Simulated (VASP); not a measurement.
Computed with PBE GGA, VASP's PBE PAW potentials (set 64) (plane waves; VASP 6.6.1).

VASP ran on this input.

**INCAR**
```
SYSTEM = Cu3Au
PREC = Accurate; ENCUT = 300; LREAL = F
LASPH = T
EDIFF = 1E-6; NELM = 100; ALGO = Normal
LMAXMIX = 6
ISMEAR = 0; SIGMA = 0.05
GGA = PE
ISIF = 2
LWAVE = F; LCHARG = F
```

File KPOINTS:
```
Automatic mesh
0
Gamma
9 9 9
0 0 0
```

File POSCAR:
```
Cu3Au
7.587750
  0.5000000000   0.0000000000   0.0000000000
  0.0000000000   0.5000000000   0.0000000000
  0.0000000000   0.0000000000   0.5000000000
Cu Au
3 1
Direct
  0.0000000000   0.5000000000   0.5000000000
  0.5000000000   0.0000000000   0.5000000000
  0.5000000000   0.5000000000   0.0000000000
  0.0000000000   0.0000000000   0.0000000000
```

POTCAR, in this order: Cu Au (PBE.64 set). Program: vasp_std.

Output of the run:

### OSZICAR
```
       N       E                     dE             d eps       ncg     rms          rms(c)
DAV:   1     0.297969924348E+03    0.29797E+03   -0.14494E+04  1876   0.174E+03
DAV:   2     0.869836873701E+01   -0.28927E+03   -0.28119E+03  1830   0.369E+02
DAV:   3    -0.164285609999E+02   -0.25127E+02   -0.24114E+02  2334   0.141E+02
DAV:   4    -0.171892624401E+02   -0.76070E+00   -0.75467E+00  2302   0.259E+01
DAV:   5    -0.172042772597E+02   -0.15015E-01   -0.15008E-01  2512   0.272E+00    0.150E+01
DAV:   6    -0.158372534258E+02    0.13670E+01   -0.27528E+01  2078   0.111E+02    0.755E+00
DAV:   7    -0.146321228119E+02    0.12051E+01   -0.71606E+00  2202   0.827E+01    0.455E+00
DAV:   8    -0.146377495203E+02   -0.56267E-02   -0.49515E-01  2344   0.724E+00    0.314E+00
DAV:   9    -0.146486019207E+02   -0.10852E-01   -0.37178E-01  2820   0.138E+01    0.216E+00
DAV:  10    -0.146100707487E+02    0.38531E-01   -0.18427E-01  2874   0.111E+01    0.151E-01
DAV:  11    -0.146113692218E+02   -0.12985E-02   -0.17635E-02  2294   0.137E+00    0.248E-01
DAV:  12    -0.146111794986E+02    0.18972E-03   -0.44155E-04  2736   0.263E-01    0.978E-02
DAV:  13    -0.146111266517E+02    0.52847E-04   -0.26812E-04  2676   0.171E-01    0.169E-02
DAV:  14    -0.146111271686E+02   -0.51693E-06   -0.22965E-05  2318   0.485E-02    0.998E-03
DAV:  15    -0.146111272637E+02   -0.95019E-07   -0.55387E-07  1016   0.897E-03
   1 F= -.14611127E+02 E0= -.14610900E+02  d E =-.455505E-03
```

### OUTCAR
```
------------------------ aborting loop because EDIFF is reached ----------------------------------------
  FORCE on cell =-STRESS in cart. coord.  units (eV):
  Direction    XX          YY          ZZ          XY          YZ          ZX
  --------------------------------------------------------------------------------------
  Total       -1.0508814     -1.0508814     -1.0508814     -0.0000000     -0.0000000      0.0000000
  in kB      -30.8329620    -30.8329620    -30.8329620     -0.0000000     -0.0000000      0.0000000
  external PRESSURE =     -30.8329620 kB  Pullay stress =       0.0000000 kB
  volume of cell :       54.61
      direct lattice vectors                 reciprocal lattice vectors
     3.793875000  0.000000000  0.000000000     0.263582749  0.000000000  0.000000000
     0.000000000  3.793875000  0.000000000     0.000000000  0.263582749  0.000000000
     0.000000000  0.000000000  3.793875000     0.000000000  0.000000000  0.263582749
  FREE ENERGIE OF THE ION-ELECTRON SYSTEM (eV)
  ---------------------------------------------------
  free  energy   TOTEN  =       -14.6111272637 eV

  energy  without entropy=      -14.6106717582  energy(sigma->0) =      -14.61089951
```
(Selected blocks of OUTCAR.)

File OUTCAR:
```
 val. band max:        7.6069714937   @ k =   0.3333   0.3333   0.1111

 cond. band min:       7.8211921487   @ k =   0.3333   0.3333   0.0000


 Fermi energy:         7.7929311866

 k-point     1 :       0.0000    0.0000    0.0000
  band No.  band energies     occupation
      1      -1.5529      2.00000
      2       1.6578      2.00000
      3       1.6578      2.00000
      4       2.4401      2.00000
      5       2.4401      2.00000
      6       2.4401      2.00000
      7       3.4309      2.00000
      8       4.7849      2.00000
      9       4.7849      2.00000
     10       4.7849      2.00000
     11       5.5882      2.00000
     12       5.5882      2.00000
     13       6.1543      2.00000
     14       6.1716      2.00000
     15       6.1716      2.00000
     16       6.2878      2.00000
     17       6.2878      2.00000
     18       6.2878      2.00000
     19       6.4031      2.00000
     20       6.4031      2.00000
     21       6.4031      2.00000
     22       9.0995      0.00000
     23       9.0995      0.00000
     24       9.0995      0.00000
     25      13.5189      0.00000
     26      15.0146      0.00000

 k-point     2 :       0.1111    0.0000    0.0000
  band No.  band energies     occupation
      1      -1.4084      2.00000
      2       1.7100      2.00000
      3       1.7244      2.00000
      4       2.4668      2.00000
      5       2.4713      2.00000
      6       2.4713      2.00000
      7       3.4636      2.00000
      8       4.7476      2.00000
      9       4.8111      2.00000
     10       4.8111      2.00000
     11       5.5400      2.00000
     12       5.6044      2.00000
     13       6.0754      2.00000
     14       6.0754      2.00000
     15       6.1087      2.00000
     16       6.1122      2.00000
     17       6.1468      2.00000
     18       6.2724      2.00000
     19       6.2724      2.00000
     20       6.2862      2.00000
     21       6.4023      2.00000
     22       8.2670      0.00000
...
```

At this cut-off the stress carries a Pulay error, which pulls relaxed volumes low. Unless said otherwise, spin-orbit coupling is left out, though it shifts the bands of the heavy elements here.

The structure is a typed Cu3Au crystal (Pm-3m). The cell was not relaxed at this level.
